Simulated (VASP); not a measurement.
OSZICAR of a VASP run on SrTiO3 (space group Pm-3m):

OSZICAR:
```
       N       E                     dE             d eps       ncg     rms          rms(c)
DAV:   1     0.357185410474E+03    0.35719E+03   -0.16825E+04   960   0.132E+03
DAV:   2    -0.174485761366E+02   -0.37463E+03   -0.36990E+03  1224   0.411E+02
DAV:   3    -0.488102284285E+02   -0.31362E+02   -0.31338E+02  1440   0.121E+02
DAV:   4    -0.501194068205E+02   -0.13092E+01   -0.13087E+01  1400   0.207E+01
DAV:   5    -0.501549879101E+02   -0.35581E-01   -0.35580E-01  1312   0.274E+00    0.248E+01
DAV:   6    -0.404830943822E+02    0.96719E+01   -0.59077E+01  1488   0.681E+01    0.145E+01
DAV:   7    -0.404840560597E+02   -0.96168E-03   -0.82010E+00  1248   0.210E+01    0.944E+00
DAV:   8    -0.405295289886E+02   -0.45473E-01   -0.25006E+00  1208   0.158E+01    0.365E+00
DAV:   9    -0.403696799046E+02    0.15985E+00   -0.77149E-01  1104   0.812E+00    0.846E-01
DAV:  10    -0.403760757553E+02   -0.63959E-02   -0.91852E-02  1352   0.199E+00    0.843E-01
DAV:  11    -0.403673030925E+02    0.87727E-02   -0.72229E-02  1344   0.235E+00    0.218E-01
DAV:  12    -0.403668626073E+02    0.44049E-03   -0.40746E-03  1152   0.728E-01    0.544E-02
DAV:  13    -0.403669567953E+02   -0.94188E-04   -0.46023E-04  1056   0.223E-01
   1 F= -.40366957E+02 E0= -.40366957E+02  d E =-.403670E+02
       N       E                     dE             d eps       ncg     rms          rms(c)
DAV:   1    -0.711070300465E+02   -0.30740E+02   -0.10361E+03  1240   0.320E+02    0.935E+01
DAV:   2    -0.418664170798E+02    0.29241E+02   -0.80792E+01  1176   0.936E+01    0.238E+01
DAV:   3    -0.364623684092E+02    0.54040E+01   -0.24045E+01  1384   0.505E+01    0.137E+01
DAV:   4    -0.367793195591E+02   -0.31695E+00   -0.42390E+00  1384   0.161E+01    0.839E+00
DAV:   5    -0.371199859599E+02   -0.34067E+00   -0.13258E+00  1520   0.638E+00    0.239E+00
DAV:   6    -0.372499723871E+02   -0.12999E+00   -0.24524E-01  1176   0.353E+00    0.172E+00
DAV:   7    -0.372906070748E+02   -0.40635E-01   -0.94243E-02  1384   0.151E+00    0.594E-01
DAV:   8    -0.373006682183E+02   -0.10061E-01   -0.18369E-02  1200   0.899E-01    0.143E-01
DAV:   9    -0.373012922452E+02   -0.62403E-03   -0.67095E-03  1344   0.482E-01    0.109E-01
DAV:  10    -0.373013133340E+02   -0.21089E-04   -0.41193E-04  1032   0.157E-01
   2 F= -.37301313E+02 E0= -.37301313E+02  d E =0.306564E+01
       N       E                     dE             d eps       ncg     rms          rms(c)
DAV:   1    -0.559553150567E+02   -0.18654E+02   -0.48170E+02  1248   0.273E+02    0.479E+01
DAV:   2    -0.450329477389E+02    0.10922E+02   -0.89371E+01  1104   0.102E+02    0.197E+01
DAV:   3    -0.409915556038E+02    0.40414E+01   -0.20332E+01  1240   0.332E+01    0.136E+01
DAV:   4    -0.407335347054E+02    0.25802E+00   -0.32235E+00  1456   0.142E+01    0.112E+01
DAV:   5    -0.410378783786E+02   -0.30434E+00   -0.12304E+00  1528   0.627E+00    0.636E+00
DAV:   6    -0.410638955282E+02   -0.26017E-01   -0.53973E-01  1472   0.511E+00    0.841E-01
DAV:   7    -0.410584986342E+02    0.53969E-02   -0.48595E-02  1536   0.205E+00    0.626E-01
DAV:   8    -0.410637419598E+02   -0.52433E-02   -0.23542E-02  1192   0.132E+00    0.462E-01
DAV:   9    -0.410625049563E+02    0.12370E-02   -0.11789E-02  1392   0.760E-01    0.993E-02
DAV:  10    -0.410624950661E+02    0.98902E-05   -0.63854E-04  1112   0.189E-01
   3 F= -.41062495E+02 E0= -.41062495E+02  d E =-.695538E+00
       N       E                     dE             d eps       ncg     rms          rms(c)
DAV:   1    -0.410806593653E+02   -0.18154E-01   -0.40684E-01  1136   0.691E+00    0.112E+00
DAV:   2    -0.410687775077E+02    0.11882E-01   -0.40758E-02  1152   0.216E+00    0.408E-01
DAV:   3    -0.410667503125E+02    0.20272E-02   -0.13488E-02  1208   0.756E-01    0.143E-01
DAV:   4    -0.410668491025E+02   -0.98790E-04   -0.24583E-03  1272   0.261E-01    0.132E-01
DAV:   5    -0.410669392343E+02   -0.90132E-04   -0.18654E-04   888   0.144E-01
   4 F= -.41066939E+02 E0= -.41066939E+02  d E =-.699982E+00
       N       E                     dE             d eps       ncg     rms          rms(c)
DAV:   1    -0.410746514874E+02   -0.78024E-02   -0.25321E-01  1120   0.554E+00    0.883E-01
DAV:   2    -0.410673714361E+02    0.72801E-02   -0.24659E-02  1152   0.171E+00    0.329E-01
DAV:   3    -0.410661766561E+02    0.11948E-02   -0.86516E-03  1168   0.601E-01    0.123E-01
DAV:   4    -0.410662698327E+02   -0.93177E-04   -0.16783E-03  1272   0.217E-01    0.115E-01
DAV:   5    -0.410663422793E+02   -0.72447E-04   -0.11001E-04   632   0.116E-01
   5 F= -.41066342E+02 E0= -.41066342E+02  d E =-.699385E+00
       N       E                     dE             d eps       ncg     rms          rms(c)
DAV:   1    -0.410687536198E+02   -0.24838E-02   -0.46859E-02  1136   0.227E+00    0.386E-01
DAV:   2    -0.410674788251E+02    0.12748E-02   -0.53251E-03  1224   0.737E-01    0.148E-01
DAV:   3    -0.410671797822E+02    0.29904E-03   -0.13639E-03  1168   0.245E-01    0.514E-02
DAV:   4    -0.410671776856E+02    0.20966E-05   -0.26096E-04   832   0.889E-02
   6 F= -.41067178E+02 E0= -.41067178E+02  d E =-.700221E+00
       N       E                     dE             d eps       ncg     rms          rms(c)
DAV:   1    -0.410738637198E+02   -0.66839E-02   -0.22432E-01  1120   0.520E+00    0.828E-01
DAV:   2    -0.410674068030E+02    0.64569E-02   -0.22794E-02  1160   0.161E+00    0.314E-01
DAV:   3    -0.410662611752E+02    0.11456E-02   -0.76135E-03  1152   0.551E-01    0.123E-01
DAV:   4    -0.410663161111E+02   -0.54936E-04   -0.15594E-03  1360   0.213E-01    0.115E-01
DAV:   5    -0.410663691503E+02   -0.53039E-04   -0.97175E-05   608   0.119E-01
   7 F= -.41066369E+02 E0= -.41066369E+02  d E =0.808535E-03
       N       E                     dE             d eps       ncg     rms          rms(c)
DAV:   1    -0.410696469679E+02   -0.33309E-02   -0.71195E-02  1144   0.281E+00    0.471E-01
DAV:   2    -0.410676592283E+02    0.19877E-02   -0.79000E-03  1216   0.903E-01    0.179E-01
DAV:   3    -0.410672157697E+02    0.44346E-03   -0.20580E-03  1200   0.302E-01    0.634E-02
DAV:   4    -0.410672288391E+02   -0.13069E-04   -0.45187E-04  1008   0.110E-01
   8 F= -.41067229E+02 E0= -.41067229E+02  d E =-.511535E-04
       N       E                     dE             d eps       ncg     rms          rms(c)
DAV:   1    -0.410676025490E+02   -0.38678E-03   -0.97153E-03  1128   0.111E+00    0.174E-01
DAV:   2    -0.410673195607E+02    0.28299E-03   -0.95704E-04  1152   0.328E-01    0.708E-02
DAV:   3    -0.410672881387E+02    0.31422E-04   -0.36903E-04   912   0.124E-01
   9 F= -.41067288E+02 E0= -.41067288E+02  d E =-.110453E-03
```

Task: Which electronic solver shows in the log?

Result: It is blocked Davidson (ALGO = Normal, or the opening steps of other solvers). The INCAR had ALGO = Normal.

Task: Can the final energy be trusted as converged?

Result: Only as far as the stopping thresholds go, which the run met. The cut-off of 320 eV is too low for a converged energy or volume. It stopped with EDIFF = 1E-04, NELM = 100, NSW = 50 and EDIFFG = -0.01 after 9 ionic steps (PBE GGA, plane waves, VASP's PBE PAW potentials (set 64)). At this cut-off the stress carries a Pulay error, which pulls relaxed volumes low.  Energy and stress use the plane-wave basis of the starting cell.

The structure comes from a computed database's SrTiO3 entry; how it stands against other phases isn't given here. This run relaxes it. Symmetry was kept, so distortions that lower it aren't found. The run is one of a series of settings (EDIFF = 1E-04, EDIFFG = -0.01, ENCUT = 320, IBRION = 2, ISIF = 3, NSW = 50, KPOINTS 6×6×6 Γ-centred mesh against the base run), some of them coarse on purpose.
